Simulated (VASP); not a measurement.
A cell of HgTe (zinc blende) near equilibrium:

```xyz
2
Lattice="0.0000 3.3269 3.3269 3.3269 0.0000 3.3269 3.3269 3.3269 0.0000" Properties=species:S:1:pos:R:3 pbc="T T T"
Hg     0.0000     0.0000     0.0000
Te     1.6635     1.6635     1.6635
```

Calculation: PBE GGA, VASP's PBE PAW potentials (set 64) (plane waves; VASP 6.6.1).

```tsv
run	ΔE (meV/atom)	σxx	σyy	σzz	largest shear component, with its sign (GPa)	largest force (eV/Å)
as it is	0.0	0.01	0.01	0.01	0.00	0.000
after one change	0.4	0.02	0.02	0.01	-0.19	0.067
```
Stress is in GPa, positive when the cell is compressed.

### Question
Name the change that produced these shifts.
(A) uniaxial strain of +4.0 % along y
(B) biaxial strain of +1.5 % in the xz plane
(C) isotropic strain of +1.0 %
(D) atom 2 (Te) moved by 0.025 Å along z

### Answer
D, atom 2 (Te) moved by 0.025 Å along z

The compound is HgTe in the zinc blende structure.
